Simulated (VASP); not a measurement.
Calculation: PBE GGA, VASP's PBE PAW potentials (set 64) (plane waves; VASP).

VASP ran on this input.

POSCAR:
```
NiAl
1.0
  2.8630900000   0.0000000000   0.0000000000
  0.0000000000   2.9671610000   0.0000000000
  0.0000000000   0.0000000000   2.9642270000
Al Ni
1 1
direct
  0.5000000000   0.5000000000   0.5000000000
  0.0091040000   0.0000000000   0.0000000000
```

File KPOINTS:
```
Automatic mesh
0
Gamma
11 11 11
0 0 0
```

### INCAR
```
# general
SYSTEM =NiAl
PREC   =Accurate
ENCUT  =400
LREAL  =.FALSE.
LASPH  =.TRUE.

# electronic loop
EDIFF  =1E-6
NELM   =100
ALGO   =Fast
LMAXMIX=4

# smearing
ISMEAR =1
SIGMA  =0.1

# functional
GGA    =PE

# ions
ISIF   =2

# output
LWAVE  =.FALSE.
LCHARG =.FALSE.
```

POTCAR, in this order: Al Ni (PBE.64 set). Program: vasp_std.

Output

OSZICAR:
```
       N       E                     dE             d eps       ncg     rms          rms(c)
DAV:   1     0.337270446803E+02    0.33727E+02   -0.48199E+03  4376   0.110E+03
DAV:   2    -0.108479470333E+02   -0.44575E+02   -0.42239E+02  4328   0.188E+02
DAV:   3    -0.118734313417E+02   -0.10255E+01   -0.10163E+01  5132   0.363E+01
DAV:   4    -0.118901014179E+02   -0.16670E-01   -0.16665E-01  5030   0.427E+00
DAV:   5    -0.118905954095E+02   -0.49399E-03   -0.49398E-03  5008   0.739E-01    0.116E+01
RMM:   6    -0.139322749651E+02   -0.20417E+01   -0.25581E+01  4828   0.831E+01    0.176E+01
RMM:   7    -0.105280699300E+02    0.34042E+01   -0.79242E+00  4337   0.484E+01    0.105E+00
RMM:   8    -0.105225094044E+02    0.55605E-02   -0.20194E-01  4469   0.591E+00    0.808E-01
RMM:   9    -0.105149142894E+02    0.75951E-02   -0.46655E-02  4492   0.168E+00    0.211E-01
RMM:  10    -0.105142016053E+02    0.71268E-03   -0.10884E-03  4996   0.420E-01    0.118E-01
RMM:  11    -0.105143433240E+02   -0.14172E-03   -0.13098E-03  4971   0.464E-01    0.131E-01
RMM:  12    -0.105141017691E+02    0.24155E-03   -0.61237E-04  4782   0.445E-01    0.169E-02
RMM:  13    -0.105141104316E+02   -0.86624E-05   -0.86799E-05  5838   0.809E-02    0.236E-02
RMM:  14    -0.105141134638E+02   -0.30322E-05   -0.16185E-05  5397   0.496E-02    0.421E-02
RMM:  15    -0.105141112992E+02    0.21646E-05   -0.94190E-06  4572   0.530E-02    0.129E-02
RMM:  16    -0.105141114751E+02   -0.17593E-06   -0.16883E-06  2929   0.128E-02
   1 F= -.10514111E+02 E0= -.10513979E+02  d E =-.396545E-03
```

**OUTCAR**
```
------------------------ aborting loop because EDIFF is reached ----------------------------------------
  FORCE on cell =-STRESS in cart. coord.  units (eV):
  Direction    XX          YY          ZZ          XY          YZ          ZX
  --------------------------------------------------------------------------------------
  Total       -0.7673026     -1.0459808     -1.0381439      0.0000000      0.0000000      0.0000000
  in kB      -48.8190890    -66.5497973    -66.0511780      0.0000000      0.0000000      0.0000000
  external PRESSURE =     -60.4733548 kB  Pullay stress =       0.0000000 kB
  volume of cell :       25.18
      direct lattice vectors                 reciprocal lattice vectors
     2.863090000  0.000000000  0.000000000     0.349272988  0.000000000  0.000000000
     0.000000000  2.967161000  0.000000000     0.000000000  0.337022494  0.000000000
     0.000000000  0.000000000  2.964227000     0.000000000  0.000000000  0.337356080
 POSITION                                       TOTAL-FORCE (eV/Angst)
 -----------------------------------------------------------------------------------
      1.43155      1.48358      1.48211         0.124782      0.000000      0.000000
      0.02607      0.00000      0.00000        -0.124782      0.000000      0.000000
 -----------------------------------------------------------------------------------
    total drift:                                0.000386      0.000000      0.000012
  FREE ENERGIE OF THE ION-ELECTRON SYSTEM (eV)
  ---------------------------------------------------
  free  energy   TOTEN  =       -10.5141114751 eV

  energy  without entropy=      -10.5137149301  energy(sigma->0) =      -10.51397929
```
(Selected blocks of OUTCAR.)

The compound is NiAl in the CsCl type structure. The cell was not relaxed at this level, atoms are displaced from their ideal sites. The run is one of a series of settings (ALGO = Fast against the base run), some of them coarse on purpose. The run is not spin-polarised, so no magnetic state was tried. The electron count is odd and the run is not spin-polarised, which forces a metal.
